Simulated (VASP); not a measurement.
These are PBE GGA, VASP's PBE PAW potentials (set 64) (plane waves; VASP) values and carry that method's errors.

VASP ran on this input.

### INCAR
```
# general
SYSTEM  = Al3Sc
PREC    = Accurate
ENCUT   = 400
LREAL   = F
LASPH   = T

# electronic loop
EDIFF   = 1E-6
NELM    = 100
ALGO    = Normal
LMAXMIX = 4

# smearing
ISMEAR  = 1
SIGMA   = 0.1

# functional
GGA     = PE

# ions
IBRION  = 2
NSW     = 40
ISIF    = 2
EDIFFG  = -0.01

# output
LWAVE   = F
LCHARG  = F
```

**KPOINTS**
```
Automatic mesh
0
Gamma
6 6 6
0 0 0
```

**POSCAR**
```
Al3Sc
1
    4.1000000000     0.0000000000     0.0000000000
    0.0000000000     4.1000000000     0.0000000000
    0.0000000000     0.0000000000     4.1000000000
Sc Al
1 3
Direct
  0.0292682927   0.0121951220   0.0000000000
  0.0000000000   0.5000000000   0.5000000000
  0.5000000000   0.0000000000   0.5000000000
  0.5000000000   0.5000000000   0.0000000000
```

POTCAR, in this order: Sc_sv Al (PBE.64 set). Program: vasp_std.

The run wrote:

OUTCAR:
```
 ion  position               nearest neighbor table
   1  0.029  0.012  0.000-   4 2.78   3 2.82   3 2.82   4 2.85   2 2.87   2 2.87   2 2.94   2 2.94
                             4 2.95   3 2.99   3 2.99   4 3.02
   2  0.000  0.500  0.500-   1 2.87   1 2.87   4 2.90   3 2.90   4 2.90   3 2.90   3 2.90   4 2.90
                             4 2.90   3 2.90   1 2.94   1 2.94
   3  0.500  0.000  0.500-   1 2.82   1 2.82   4 2.90   2 2.90   4 2.90   2 2.90   4 2.90   4 2.90
                             2 2.90   2 2.90   1 2.99   1 2.99
   4  0.500  0.500  0.000-   1 2.78   1 2.85   2 2.90   3 2.90   2 2.90   3 2.90   3 2.90   3 2.90
                             2 2.90   2 2.90   1 2.95   1 3.02
  LATTYP: Found a simple cubic cell.
 ALAT       =     4.1000000000
 Subroutine PRICEL returns:
 Original cell was already a primitive cell.
 Subroutine GETGRP returns: Found  2 space group operations
The static configuration has the point symmetry C_1h.
The dynamic configuration has the point symmetry C_1h.
 Subroutine INISYM returns: Found  2 space group operations
 Subroutine IBZKPT returns following result:
 Found     80 irreducible k-points:

 Following reciprocal coordinates:
            Coordinates               Weight
  0.000000  0.000000  0.000000      1.000000
  0.166667  0.000000  0.000000      2.000000
  0.000000  0.166667  0.000000      2.000000
...
```

### OSZICAR
```
       N       E                     dE             d eps       ncg     rms          rms(c)
DAV:   1     0.950300834385E+02    0.95030E+02   -0.73565E+03  2240   0.105E+03
DAV:   2    -0.135994517281E+02   -0.10863E+03   -0.10696E+03  2286   0.334E+02
DAV:   3    -0.200710709866E+02   -0.64716E+01   -0.63544E+01  3466   0.631E+01
DAV:   4    -0.201895574516E+02   -0.11849E+00   -0.11673E+00  3188   0.952E+00
DAV:   5    -0.201925285264E+02   -0.29711E-02   -0.29644E-02  3238   0.140E+00    0.882E+00
DAV:   6    -0.192695605466E+02    0.92297E+00   -0.47381E+00  3756   0.251E+01    0.312E+00
DAV:   7    -0.192230803649E+02    0.46480E-01   -0.88236E-02  2760   0.264E+00    0.179E+00
DAV:   8    -0.192013018663E+02    0.21778E-01   -0.33762E-02  3258   0.151E+00    0.206E-01
DAV:   9    -0.192009492694E+02    0.35260E-03   -0.32262E-03  2816   0.445E-01    0.889E-02
DAV:  10    -0.192009067132E+02    0.42556E-04   -0.19716E-04  3342   0.155E-01    0.716E-02
DAV:  11    -0.192009031993E+02    0.35140E-05   -0.39636E-05  3386   0.651E-02    0.198E-02
DAV:  12    -0.192009003848E+02    0.28145E-05   -0.11973E-05  3438   0.384E-02    0.620E-03
DAV:  13    -0.192009002545E+02    0.13031E-06   -0.68896E-07  1768   0.980E-03
   1 F= -.19200900E+02 E0= -.19200304E+02  d E =-.192009E+02
       N       E                     dE             d eps       ncg     rms          rms(c)
DAV:   1    -0.192083800221E+02   -0.74796E-02   -0.16428E+01  2728   0.940E+01    0.420E-01
DAV:   2    -0.192696734269E+02   -0.61293E-01   -0.66554E-01  2432   0.784E+00    0.168E-01
DAV:   3    -0.192713753144E+02   -0.17019E-02   -0.27394E-02  3676   0.146E+00    0.109E-01
DAV:   4    -0.192713504069E+02    0.24908E-04   -0.15517E-03  3434   0.437E-01    0.416E-02
DAV:   5    -0.192713367877E+02    0.13619E-04   -0.13496E-04  3664   0.136E-01    0.234E-02
DAV:   6    -0.192713408394E+02   -0.40517E-05   -0.42165E-05  3720   0.817E-02    0.100E-02
DAV:   7    -0.192713402940E+02    0.54539E-06   -0.95804E-06  3332   0.358E-02
   2 F= -.19271340E+02 E0= -.19270885E+02  d E =-.704400E-01
       N       E                     dE             d eps       ncg     rms          rms(c)
DAV:   1    -0.192656685944E+02    0.56722E-02   -0.35317E+00  2768   0.439E+01    0.201E-01
DAV:   2    -0.192789791236E+02   -0.13311E-01   -0.14428E-01  2598   0.366E+00    0.748E-02
DAV:   3    -0.192792937867E+02   -0.31466E-03   -0.54258E-03  3458   0.629E-01    0.415E-02
DAV:   4    -0.192792949459E+02   -0.11592E-05   -0.19875E-04  3144   0.136E-01    0.149E-02
DAV:   5    -0.192792973024E+02   -0.23565E-05   -0.15527E-05  3294   0.457E-02    0.705E-03
DAV:   6    -0.192792977352E+02   -0.43278E-06   -0.83273E-07  1972   0.117E-02
   3 F= -.19279298E+02 E0= -.19278843E+02  d E =-.783975E-01
       N       E                     dE             d eps       ncg     rms          rms(c)
DAV:   1    -0.192804478760E+02   -0.11506E-02   -0.45426E-02  2904   0.468E+00    0.286E-02
DAV:   2    -0.192806194753E+02   -0.17160E-03   -0.20326E-03  2752   0.451E-01    0.124E-02
DAV:   3    -0.192806217372E+02   -0.22619E-05   -0.83356E-05  3504   0.872E-02    0.873E-03
DAV:   4    -0.192806219627E+02   -0.22555E-06   -0.29388E-06  2682   0.208E-02
   4 F= -.19280622E+02 E0= -.19280170E+02  d E =-.132423E-02
       N       E                     dE             d eps       ncg     rms          rms(c)
DAV:   1    -0.192809765765E+02   -0.35484E-03   -0.20974E-01  2898   0.101E+01    0.632E-02
DAV:   2    -0.192817666815E+02   -0.79011E-03   -0.93620E-03  2758   0.974E-01    0.269E-02
DAV:   3    -0.192817780387E+02   -0.11357E-04   -0.38809E-04  3550   0.188E-01    0.188E-02
DAV:   4    -0.192817790366E+02   -0.99797E-06   -0.14268E-05  2852   0.436E-02    0.803E-03
DAV:   5    -0.192817795894E+02   -0.55280E-06   -0.78892E-07  2110   0.114E-02
   5 F= -.19281780E+02 E0= -.19281330E+02  d E =-.248185E-02
```

OUTCAR:
```
------------------------ aborting loop because EDIFF is reached ----------------------------------------
  FORCE on cell =-STRESS in cart. coord.  units (eV):
  Direction    XX          YY          ZZ          XY          YZ          ZX
  --------------------------------------------------------------------------------------
  Total        0.0874526      0.0873004      0.0873301     -0.0000024      0.0000000      0.0000000
  in kB        2.0329743      2.0294344      2.0301260     -0.0000560      0.0000000      0.0000000
  external PRESSURE =       2.0308449 kB  Pullay stress =       0.0000000 kB
  volume of cell :       68.92
      direct lattice vectors                 reciprocal lattice vectors
     4.100000000  0.000000000  0.000000000     0.243902439  0.000000000  0.000000000
     0.000000000  4.100000000  0.000000000     0.000000000  0.243902439  0.000000000
     0.000000000  0.000000000  4.100000000     0.000000000  0.000000000  0.243902439
 POSITION                                       TOTAL-FORCE (eV/Angst)
 -----------------------------------------------------------------------------------
      0.03006      0.01299      0.00000         0.000352     -0.006489      0.000000
      0.02987      2.06226      2.05000         0.000415      0.003558      0.000000
      2.08004      0.01251      2.05000        -0.000405     -0.000718      0.000000
      2.08003      2.06225      0.00000        -0.000361      0.003648      0.000000
 -----------------------------------------------------------------------------------
    total drift:                                0.000953      0.000411      0.000001
  FREE ENERGIE OF THE ION-ELECTRON SYSTEM (eV)
  ---------------------------------------------------
  free  energy   TOTEN  =       -19.2817795894 eV

  energy  without entropy=      -19.2804294542  energy(sigma->0) =      -19.28132954

 reached required accuracy - stopping structural energy minimisation
```
(Selected blocks of OUTCAR.)

### CONTCAR
```
Al3Sc
   1.00000000000000
     4.0999999999999996    0.0000000000000000    0.0000000000000000
     0.0000000000000000    4.0999999999999996    0.0000000000000000
     0.0000000000000000    0.0000000000000000    4.0999999999999996
  Sc              Al
     1     3
Direct
     0.0073315376533754    0.0031676067119663    0.0000000000000000
     0.0072846924614709    0.5029902438016227    0.5000000000000000
     0.5073268727112656    0.0030505466008530    0.5000000000000000
     0.5073251898738912    0.5029867248855592    0.0000000000000000
```

The compound is Al3Sc in the L1_2 structure. In the starting cell atoms are displaced from their ideal sites. This run relaxes the ions in a fixed cell. Symmetry was kept, so distortions that lower it aren't found.
